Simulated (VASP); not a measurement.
Output of a VASP run:

### OUTCAR
```
 ion  position               nearest neighbor table
   1  0.000  0.000  0.000-   2 2.40   2 2.40   2 2.43   2 2.43
   2  0.246  0.254  0.254-   1 2.40   1 2.40   1 2.43   1 2.43
  LATTYP: Found a face centered orthorhombic cell.
 ALAT       =     5.5543580000
 B/A-ratio  =     1.0005242730
 C/A-ratio  =     1.0069246527
 Subroutine PRICEL returns:
 Original cell was already a primitive cell.
 Subroutine GETGRP returns: Found  4 space group operations
The static configuration has the point symmetry C_2 .
 The point group associated with its full space group is C_2h.
The dynamic configuration has the point symmetry C_2 .
 Subroutine INISYM returns: Found  4 space group operations
 Subroutine IBZKPT returns following result:
 Found    100 irreducible k-points:

 Following reciprocal coordinates:
            Coordinates               Weight
  0.000000  0.000000  0.000000      1.000000
  0.142857  0.000000 -0.000000      4.000000
 -0.000000  0.000000  0.142857      4.000000
  0.285714  0.000000  0.000000      4.000000
  0.000000  0.000000  0.285714      4.000000
  0.428571  0.000000  0.000000      4.000000
 -0.000000 -0.000000  0.428571      4.000000
  0.142857  0.142857  0.000000      2.000000
  0.285714  0.142857  0.000000      4.000000
 -0.142857 -0.142857  0.142857      4.000000
  0.428571  0.142857  0.000000      4.000000
 -0.142857 -0.142857  0.285714      4.000000
 -0.428571  0.142857  0.000000      4.000000
 -0.142857 -0.142857  0.428571      4.000000
 -0.285714  0.142857 -0.000000      4.000000
 -0.142857 -0.142857 -0.428571      4.000000
 -0.142857  0.142857  0.000000      4.000000
  0.285714  0.285714  0.000000      2.000000
  0.428571  0.285714  0.000000      4.000000
 -0.285714 -0.285714  0.142857      4.000000
 -0.428571  0.285714  0.000000      4.000000
 -0.285714 -0.285714  0.285714      4.000000
 -0.285714  0.285714  0.000000      4.000000
  0.428571  0.428571  0.000000      2.000000
 -0.428571  0.428571 -0.000000      4.000000
  0.142857  0.000000  0.142857      2.000000
  0.285714  0.000000  0.142857      4.000000
  0.142857  0.000000  0.285714      4.000000
  0.428571  0.000000  0.142857      4.000000
  0.142857 -0.000000  0.428571      4.000000
 -0.428571  0.000000  0.142857      4.000000
  0.142857 -0.000000 -0.428571      4.000000
 -0.285714 -0.000000  0.142857      4.000000
  0.142857  0.000000 -0.285714      4.000000
 -0.142857  0.000000  0.142857      4.000000
  0.000000  0.142857  0.142857      2.000000
  0.285714  0.142857  0.142857      2.000000
 -0.000000 -0.142857  0.142857      2.000000
  0.428571  0.142857  0.142857      4.000000
 -0.000000 -0.142857  0.285714      4.000000
   k-points           NKPTS =    100   k-points in BZ     NKDIM =    100   number of bands    NBANDS=     18
   number of dos      NEDOS =    301   number of ions     NIONS =      2
   total plane-waves  NPLWV =  21952
   dimension x,y,z NGX =    28 NGY =   28 NGZ =   28
   dimension x,y,z NGXF=    56 NGYF=   56 NGZF=   56
   ions per type =               2
   PREC   = accura    normal or accurate (medium, high low for compatibility)
   ISTART =      0    job   : 0-new  1-cont  2-samecut
   ICHARG =      2    charge: 1-file 2-atom 10-const
   ISPIN  =      1    spin polarized calculation?
   LNONCOLLINEAR =      F non collinear calculations
   LSORBIT =      F    spin-orbit coupling
   INIWAV =      1    electr: 0-lowe 1-rand  2-diag
   ENCUT  =  400.0 eV  29.40 Ry    5.42 a.u.   6.43  6.43  6.41*2*pi/ulx,y,z
   NELM   =    100;   NELMIN=  2; NELMDL= -5     # of ELM steps
   EDIFF  = 0.1E-05   stopping-criterion for ELM
   LREAL  =      F    real-space projection
   NLSPLINE    = F    spline interpolate recip. space projectors
   LMAXMIX     =    4 max onsite mixed and CHGCAR
   VOSKOWN=      0    Vosko Wilk Nusair interpolation
   EDIFFG = 0.1E-04   stopping-criterion for IOM
...
```

### OSZICAR
```
       N       E                     dE             d eps       ncg     rms          rms(c)
DAV:   1     0.148020670855E+03    0.14802E+03   -0.13495E+04  3724   0.378E+03
DAV:   2     0.923804235899E+01   -0.13878E+03   -0.13648E+03  3618   0.481E+02
DAV:   3    -0.848471761167E+01   -0.17723E+02   -0.17581E+02  3908   0.136E+02
DAV:   4    -0.900637663833E+01   -0.52166E+00   -0.52054E+00  4084   0.270E+01
DAV:   5    -0.901496073772E+01   -0.85841E-02   -0.85832E-02  4040   0.349E+00    0.344E+00
DAV:   6    -0.894868946581E+01    0.66271E-01   -0.25987E-02  3864   0.151E+00    0.206E+00
DAV:   7    -0.890995321475E+01    0.38736E-01   -0.67650E-02  3726   0.239E+00    0.164E-01
DAV:   8    -0.891177043323E+01   -0.18172E-02   -0.66628E-03  4004   0.113E+00    0.689E-02
DAV:   9    -0.891179280355E+01   -0.22370E-04   -0.22306E-04  4592   0.259E-01    0.168E-02
DAV:  10    -0.891180503484E+01   -0.12231E-04   -0.68973E-05  4460   0.150E-01    0.884E-03
DAV:  11    -0.891180553172E+01   -0.49689E-06   -0.99274E-06  4514   0.600E-02
   1 F= -.89118055E+01 E0= -.89118046E+01  d E =-.192046E-05
```

File OUTCAR:
```
------------------------ aborting loop because EDIFF is reached ----------------------------------------
  FORCE on cell =-STRESS in cart. coord.  units (eV):
  Direction    XX          YY          ZZ          XY          YZ          ZX
  --------------------------------------------------------------------------------------
  Total        1.9543672      1.9736853      1.8333470      0.0000000     -0.2674591      0.0000000
  in kB       72.5521912     73.2693392     68.0595429      0.0000000     -9.9289151      0.0000000
  external PRESSURE =      71.2936911 kB  Pullay stress =       0.0000000 kB
  volume of cell :       43.16
      direct lattice vectors                 reciprocal lattice vectors
     0.000000000  2.777179000  2.796410000    -0.179944469  0.180038809  0.178800677
     2.778635000  0.000000000  2.796410000     0.179944469 -0.180038809  0.178800677
     2.778635000  2.777179000  0.000000000     0.179944469  0.180038809 -0.178800677
 POSITION                                       TOTAL-FORCE (eV/Angst)
 -----------------------------------------------------------------------------------
      0.00000      0.00000      0.00000         0.321203      0.000000      0.000000
      1.41396      1.38859      1.39820        -0.321203     -0.000000     -0.000000
 -----------------------------------------------------------------------------------
    total drift:                                0.000064      0.000000      0.000002
  FREE ENERGIE OF THE ION-ELECTRON SYSTEM (eV)
  ---------------------------------------------------
  free  energy   TOTEN  =        -8.9118055317 eV

  energy  without entropy=       -8.9118036113  energy(sigma->0) =       -8.91180457
```
(Selected blocks of OUTCAR.)

POSCAR:
```
Ge
1
    0.0000000000     2.7771790000     2.7964100000
    2.7786350000     0.0000000000     2.7964100000
    2.7786350000     2.7771790000     0.0000000000
Ge
2
Direct
  0.0000000000   0.0000000000   0.0000000000
  0.2455660000   0.2544340000   0.2544340000
```

Problem. Write an INCAR and KPOINTS that could have produced this output.

Solution. Several could match; the one computed here: the input of the run itself, PBE GGA, plane waves, VASP's PBE PAW potentials (set 64).

File KPOINTS:
```
kpoints
0
gamma
 7 7 7
0 0 0
```

INCAR:
```
SYSTEM = Ge
PREC = Accurate
ENCUT = 400
EDIFF = 1E-6
NELM = 100
ALGO = Normal
LREAL = .FALSE.
LASPH = .TRUE.
ISMEAR = 0
SIGMA = 0.05
GGA = PE
LMAXMIX = 4
LWAVE = .FALSE.
LCHARG = .FALSE.
ISIF = 2
```

POTCAR, in this order: Ge_d (PBE.64 set). Program: vasp_std.

The compound is Ge in the diamond structure. The cell was not relaxed at this level, atoms are displaced from their ideal sites.
